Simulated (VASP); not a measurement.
All values below come from r2SCAN meta-GGA, VASP's PBE PAW potentials (set 64) (plane waves; VASP).

A VASP calculation is set up with these files.

INCAR:
```
! general
SYSTEM   =  MoSeS
PREC     =  Accurate
ENCUT    =  400
LREAL    =  F
LASPH    =  T

! electronic loop
EDIFF    =  1E-6
NELM     =  100
ALGO     =  Normal
LMAXMIX  =  4
LMIXTAU  =  T

! smearing
ISMEAR   =  0
SIGMA    =  0.05

! functional
METAGGA  =  R2SCAN

! ions
IBRION   =  2
NSW      =  60
ISIF     =  3
EDIFFG   =  -0.02

! output
LWAVE    =  F
LCHARG   =  F
```

KPOINTS:
```
Automatic mesh
0
Gamma
7 7 2
0 0 0
```

File POSCAR:
```
MoSeS
1.0
  3.2532491164   0.0000000000   0.0000000000
 -1.6266245581   2.8173960936   0.0000000000
  0.0000000000   0.0000000000  13.4082935788
Mo Se S
2 2 2
Cart
  0.0000000000   0.0000000000   3.4849996587
 -1.6266245581   2.8173960936   9.9232939201
  1.6266261849   0.9391310921  11.6167987560
 -0.0000016266   1.8782650015   1.7914948228
 -0.0000016266   1.8782650015   5.0040862245
  1.6266261849   0.9391310921   8.4042073543
```

POTCAR, in this order: Mo_sv Se S (PBE.64 set). Program: vasp_std.

What VASP printed:

File OUTCAR:
```
 ion  position               nearest neighbor table
   1  0.000  0.000  0.260-   5 2.42   5 2.42   5 2.42   4 2.53   4 2.53   4 2.53
   2  0.000  0.000  0.740-   6 2.42   6 2.42   6 2.42   3 2.53   3 2.53   3 2.53
   3  0.667  0.333  0.866-   2 2.53   2 2.53   2 2.53
   4  0.333  0.667  0.134-   1 2.53   1 2.53   1 2.53
   5  0.333  0.667  0.373-   1 2.42   1 2.42   1 2.42
   6  0.667  0.333  0.627-   2 2.42   2 2.42   2 2.42
  LATTYP: Found a hexagonal cell.
 ALAT       =     3.2532491164
 C/A-ratio  =     4.1215084056
 Subroutine PRICEL returns:
 Original cell was already a primitive cell.
 Subroutine GETGRP returns: Found 12 space group operations
The static configuration has the point symmetry D_3d.
The dynamic configuration has the point symmetry D_3d.
 Subroutine INISYM returns: Found 12 space group operations
 Subroutine IBZKPT returns following result:
 Found     16 irreducible k-points:

 Following reciprocal coordinates:
            Coordinates               Weight
  0.000000  0.000000  0.000000      1.000000
  0.142857  0.000000  0.000000      6.000000
  0.285714  0.000000  0.000000      6.000000
  0.428571 -0.000000  0.000000      6.000000
  0.142857  0.142857  0.000000      6.000000
  0.285714  0.142857  0.000000     12.000000
  0.428571  0.142857  0.000000      6.000000
  0.285714  0.285714  0.000000      6.000000
  0.000000  0.000000  0.500000      1.000000
  0.142857  0.000000  0.500000      6.000000
  0.285714  0.000000  0.500000      6.000000
  0.428571 -0.000000  0.500000      6.000000
  0.142857  0.142857  0.500000      6.000000
  0.285714  0.142857  0.500000     12.000000
  0.428571  0.142857  0.500000      6.000000
  0.285714  0.285714  0.500000      6.000000
   k-points           NKPTS =     16   k-points in BZ     NKDIM =     16   number of bands    NBANDS=     31
   number of dos      NEDOS =    301   number of ions     NIONS =      6
   total plane-waves  NPLWV =  51840
   dimension x,y,z NGX =    24 NGY =   24 NGZ =   90
   dimension x,y,z NGXF=    48 NGYF=   48 NGZF=  180
   ions per type =               2   2   2
   PREC   = accura    normal or accurate (medium, high low for compatibility)
   ISTART =      0    job   : 0-new  1-cont  2-samecut
   ICHARG =      2    charge: 1-file 2-atom 10-const
   ISPIN  =      1    spin polarized calculation?
   LNONCOLLINEAR =      F non collinear calculations
   LSORBIT =      F    spin-orbit coupling
   INIWAV =      1    electr: 0-lowe 1-rand  2-diag
   ENCUT  =  400.0 eV  29.40 Ry    5.42 a.u.   5.31  5.31 21.87*2*pi/ulx,y,z
   NELM   =    100;   NELMIN=  2; NELMDL= -5     # of ELM steps
   EDIFF  = 0.1E-05   stopping-criterion for ELM
   LREAL  =      F    real-space projection
   NLSPLINE    = F    spline interpolate recip. space projectors
   LMAXMIX     =    4 max onsite mixed and CHGCAR
   VOSKOWN=      0    Vosko Wilk Nusair interpolation
   EDIFFG = -.2E-01   stopping-criterion for IOM
   NSW    =     60    number of steps for IOM
   NBLOCK =      1;   KBLOCK =     60    inner block; outer block
   IBRION =      2    ionic relax: 0-MD 1-quasi-New 2-CG
   NFREE  =      1    steps in history (QN), initial steepest desc. (CG)
   ISIF   =      3    stress and relaxation
   ISYM   =      2    0-nonsym 1-usesym 2-fastsym
   TEIN   =    0.0    initial temperature
   TEBEG  =    0.0;   TEEND  =   0.0 temperature during run
   SMASS  =  -3.00    Nose mass-parameter (am)
   PSTRESS=    0.0 pullay stress
   NELECT =      52.0000    total number of electrons
   EFERMI =   0.00;   METHOD = LEGACY
   ISMEAR =     0;   SIGMA  =   0.05  broadening in eV -4-tet -1-fermi 0-gaus
   IALGO  =     38    algorithm
   LDIAG  =      T    sub-space diagonalisation (order eigenvalues)
   IMIX   =      4    mixing-type and parameters
     AMIX     =   0.40;   BMIX     =  1.00
...
```

**OSZICAR**
```
       N       E                     dE             d eps       ncg     rms          rms(c)
DAV:   1     0.317872327704E+03    0.31787E+03   -0.26523E+04  1152   0.131E+03
DAV:   2    -0.989455861246E+02   -0.41682E+03   -0.40811E+03  1274   0.357E+02
DAV:   3    -0.119966072915E+03   -0.21020E+02   -0.20895E+02  1267   0.711E+01
DAV:   4    -0.120408567593E+03   -0.44249E+00   -0.44167E+00  1237   0.103E+01
DAV:   5    -0.120418529970E+03   -0.99624E-02   -0.99580E-02  1323   0.144E+00    0.331E+01
DAV:   6    -0.110918883143E+03    0.94996E+01   -0.21952E+01  1135   0.309E+01    0.103E+01
DAV:   7    -0.106553458125E+03    0.43654E+01   -0.73753E+00  1114   0.136E+01    0.592E+00
DAV:   8    -0.104526036115E+03    0.20274E+01   -0.19788E+00  1301   0.808E+00    0.332E+00
DAV:   9    -0.103436264365E+03    0.10898E+01   -0.21041E-01  1188   0.318E+00    0.150E+00
DAV:  10    -0.102472422901E+03    0.96384E+00   -0.29759E-01  1316   0.384E+00    0.421E-01
DAV:  11    -0.102177643549E+03    0.29478E+00   -0.27642E-02  1188   0.107E+00    0.455E-01
DAV:  12    -0.102067066661E+03    0.11058E+00   -0.47528E-02  1118   0.150E+00    0.306E-01
DAV:  13    -0.101639199989E+03    0.42787E+00   -0.17581E-01  1069   0.245E+00    0.183E-01
DAV:  14    -0.101643282025E+03   -0.40820E-02   -0.22912E-03  1297   0.215E-01    0.223E-01
DAV:  15    -0.101646151927E+03   -0.28699E-02   -0.24992E-04  1179   0.108E-01    0.215E-01
DAV:  16    -0.101840221523E+03   -0.19407E+00   -0.11713E-01  1034   0.208E+00    0.562E-01
DAV:  17    -0.101894975739E+03   -0.54754E-01   -0.17035E-02  1221   0.753E-01    0.116E+00
DAV:  18    -0.101896008261E+03   -0.10325E-02   -0.20824E-03  1119   0.234E-01    0.915E-01
DAV:  19    -0.101889705567E+03    0.63027E-02   -0.31509E-03  1175   0.326E-01    0.123E+00
DAV:  20    -0.101898376883E+03   -0.86713E-02   -0.56618E-02  1144   0.129E+00    0.311E-01
DAV:  21    -0.101907101346E+03   -0.87245E-02   -0.37528E-02  1205   0.861E-01    0.122E+00
DAV:  22    -0.101908108067E+03   -0.10067E-02   -0.47460E-03  1272   0.381E-01    0.112E+00
DAV:  23    -0.101906077684E+03    0.20304E-02   -0.29132E-04  1147   0.101E-01    0.105E+00
DAV:  24    -0.101898737716E+03    0.73400E-02   -0.58485E-03  1225   0.346E-01    0.519E-01
DAV:  25    -0.101904689818E+03   -0.59521E-02   -0.72661E-03  1298   0.447E-01    0.108E-01
DAV:  26    -0.101905814527E+03   -0.11247E-02   -0.13473E-03  1270   0.219E-01    0.931E-02
DAV:  27    -0.101905865715E+03   -0.51188E-04   -0.23397E-04  1097   0.999E-02    0.463E-02
DAV:  28    -0.101905590942E+03    0.27477E-03   -0.49684E-04  1055   0.140E-01    0.101E-01
DAV:  29    -0.101905844212E+03   -0.25327E-03   -0.13565E-04  1315   0.699E-02    0.788E-02
DAV:  30    -0.101905924020E+03   -0.79808E-04   -0.87224E-05  1125   0.511E-02    0.626E-02
DAV:  31    -0.101905926382E+03   -0.23619E-05   -0.14438E-05  1242   0.168E-02    0.472E-02
DAV:  32    -0.101905934139E+03   -0.77573E-05   -0.30709E-06   851   0.108E-02    0.405E-02
DAV:  33    -0.101905936788E+03   -0.26490E-05   -0.12060E-05   983   0.271E-02    0.294E-02
DAV:  34    -0.101905939771E+03   -0.29834E-05   -0.25234E-06   923   0.101E-02    0.225E-02
DAV:  35    -0.101905939593E+03    0.17803E-06   -0.31757E-07   678   0.296E-03
   1 F= -.10190594E+03 E0= -.10190594E+03  d E =-.101906E+03
       N       E                     dE             d eps       ncg     rms          rms(c)
DAV:   1    -0.101927181589E+03   -0.21242E-01   -0.69416E-01  1006   0.667E+00    0.163E+00
DAV:   2    -0.101907067478E+03    0.20114E-01   -0.13479E-01  1134   0.243E+00    0.502E-01
DAV:   3    -0.101903060475E+03    0.40070E-02   -0.25816E-02  1162   0.725E-01    0.234E-01
DAV:   4    -0.101902588534E+03    0.47194E-03   -0.39055E-03  1185   0.397E-01    0.807E-02
DAV:   5    -0.101903448785E+03   -0.86025E-03   -0.65707E-04  1316   0.174E-01    0.839E-02
DAV:   6    -0.101904388512E+03   -0.93973E-03   -0.37987E-04  1235   0.129E-01    0.379E-02
DAV:   7    -0.101904524427E+03   -0.13591E-03   -0.87439E-05  1159   0.670E-02    0.954E-03
DAV:   8    -0.101904604636E+03   -0.80209E-04   -0.30894E-05  1151   0.399E-02    0.897E-03
DAV:   9    -0.101904620966E+03   -0.16330E-04   -0.97046E-06   983   0.224E-02    0.235E-03
DAV:  10    -0.101904629335E+03   -0.83689E-05   -0.31790E-06  1008   0.130E-02    0.926E-04
DAV:  11    -0.101904628584E+03    0.75152E-06   -0.35711E-07   650   0.443E-03
   2 F= -.10190463E+03 E0= -.10190463E+03  d E =0.131101E-02
       N       E                     dE             d eps       ncg     rms          rms(c)
DAV:   1    -0.101915993571E+03   -0.11364E-01   -0.28953E-01  1006   0.432E+00    0.103E+00
DAV:   2    -0.101907804108E+03    0.81895E-02   -0.59033E-02  1150   0.160E+00    0.333E-01
DAV:   3    -0.101905873617E+03    0.19305E-02   -0.11736E-02  1176   0.486E-01    0.157E-01
DAV:   4    -0.101905779292E+03    0.94325E-04   -0.17070E-03  1154   0.257E-01    0.500E-02
DAV:   5    -0.101906047330E+03   -0.26804E-03   -0.29512E-04  1330   0.110E-01    0.505E-02
DAV:   6    -0.101906393055E+03   -0.34572E-03   -0.14902E-04  1221   0.775E-02    0.246E-02
DAV:   7    -0.101906444186E+03   -0.51131E-04   -0.35213E-05  1151   0.434E-02    0.658E-03
DAV:   8    -0.101906476633E+03   -0.32448E-04   -0.15395E-05  1157   0.274E-02    0.606E-03
DAV:   9    -0.101906485859E+03   -0.92256E-05   -0.46038E-06   976   0.154E-02    0.158E-03
DAV:  10    -0.101906487119E+03   -0.12604E-05   -0.12494E-06   706   0.839E-03    0.676E-04
DAV:  11    -0.101906487982E+03   -0.86281E-06   -0.19562E-07   608   0.287E-03
   3 F= -.10190649E+03 E0= -.10190649E+03  d E =-.548389E-03
```

**OUTCAR**
```
------------------------ aborting loop because EDIFF is reached ----------------------------------------
  FORCE on cell =-STRESS in cart. coord.  units (eV):
  Direction    XX          YY          ZZ          XY          YZ          ZX
  --------------------------------------------------------------------------------------
  Total        0.0155318      0.0155318      0.0094262      0.0000000     -0.0000000     -0.0000000
  in kB        0.2029857      0.2029857      0.1231920      0.0000000     -0.0000000     -0.0000000
  external PRESSURE =       0.1763878 kB  Pullay stress =       0.0000000 kB
  volume of cell :      122.59
      direct lattice vectors                 reciprocal lattice vectors
     3.250970900 -0.000000000 -0.000000000     0.307600416  0.177593201  0.000000000
    -1.625485450  2.815423101  0.000000000     0.000000000  0.355186402  0.000000000
     0.000000000  0.000000000 13.393996504     0.000000000 -0.000000000  0.074660315
 POSITION                                       TOTAL-FORCE (eV/Angst)
 -----------------------------------------------------------------------------------
      0.00000      0.00000      3.48057         0.000000      0.000000     -0.006266
      0.00000      0.00000      9.91343         0.000000     -0.000000      0.006266
      1.62549      0.93847     11.60298        -0.000000      0.000000     -0.007525
     -0.00000      1.87695      1.79102        -0.000000      0.000000      0.007525
     -0.00000      1.87695      4.99839         0.000000     -0.000000      0.019780
      1.62549      0.93847      8.39560        -0.000000      0.000000     -0.019780
 -----------------------------------------------------------------------------------
    total drift:                               -0.000000     -0.000000      0.000000
  FREE ENERGIE OF THE ION-ELECTRON SYSTEM (eV)
  ---------------------------------------------------
  free  energy   TOTEN  =      -101.9064879822 eV

  energy  without entropy=     -101.9064879822  energy(sigma->0) =     -101.90648798

 reached required accuracy - stopping structural energy minimisation
```
(Selected blocks of OUTCAR.)

**CONTCAR**
```
MoSeS
   1.00000000000000
     3.2509708995841291   -0.0000000000000809   -0.0000000000000000
    -1.6254854496922044    2.8154231005631032    0.0000000000000000
     0.0000000000000000    0.0000000000000000   13.3939965040959716
  Mo              Se              S
     2     2     2
Direct
     0.0000000000000000    0.0000000000000000    0.2598600999865658
     0.0000000000000000    0.0000000000000000    0.7401399000134342
     0.6666669999999968    0.3333330000000032    0.8662821428831811
     0.3333330000000032    0.6666669999999968    0.1337178571168189
     0.3333330000000032    0.6666669999999968    0.3731815222804342
     0.6666669999999968    0.3333330000000032    0.6268184777195659
```

**OUTCAR**
```
 val. band max:        5.9541976985   @ k =   0.0000   0.0000   0.0000

 cond. band min:       7.1602622785   @ k =   0.1429   0.1429   0.0000


 Fermi energy:         6.2777287455

 k-point     1 :       0.0000    0.0000    0.0000
  band No.  band energies     occupation
      1     -57.3741      2.00000
      2     -57.3741      2.00000
      3     -30.7927      2.00000
      4     -30.7924      2.00000
      5     -30.6080      2.00000
      6     -30.6080      2.00000
      7     -30.6080      2.00000
      8     -30.6080      2.00000
      9      -9.5171      2.00000
     10      -9.3907      2.00000
     11      -8.1973      2.00000
     12      -7.9932      2.00000
     13      -0.6632      2.00000
     14      -0.0056      2.00000
     15       2.6965      2.00000
     16       2.7290      2.00000
     17       2.7290      2.00000
     18       2.7377      2.00000
     19       2.7377      2.00000
     20       4.0524      2.00000
     21       4.0525      2.00000
     22       4.0580      2.00000
     23       4.0581      2.00000
     24       4.3031      2.00000
     25       5.0778      2.00000
     26       5.9542      2.00000
     27       8.3320      0.00000
     28       8.3320      0.00000
     29       8.4076      0.00000
     30       8.4076      0.00000
     31       8.6656      0.00000

 k-point     2 :       0.1429    0.0000    0.0000
  band No.  band energies     occupation
      1     -57.3682      2.00000
      2     -57.3682      2.00000
      3     -30.7800      2.00000
      4     -30.7797      2.00000
      5     -30.6704      2.00000
      6     -30.6703      2.00000
      7     -30.6224      2.00000
      8     -30.6223      2.00000
      9      -9.2224      2.00000
     10      -9.0991      2.00000
     11      -8.0537      2.00000
     12      -7.8666      2.00000
     13      -0.3313      2.00000
     14       0.3133      2.00000
     15       1.9879      2.00000
     16       2.1117      2.00000
     17       2.4457      2.00000
...
```

The structure comes from a computed database's MoSeS entry (P-3m1); how it stands against other phases isn't given here. This run relaxes it. Symmetry was kept, so distortions that lower it aren't found. The start is the result of an earlier pass. The band edges are the extremes on the 7×7×2 mesh, which misses K and the points between, so the gap they give is an upper bound for this functional and structure. The crystal is layered and no dispersion correction was added, so the spacing between layers, and with it c, is less reliable than a.
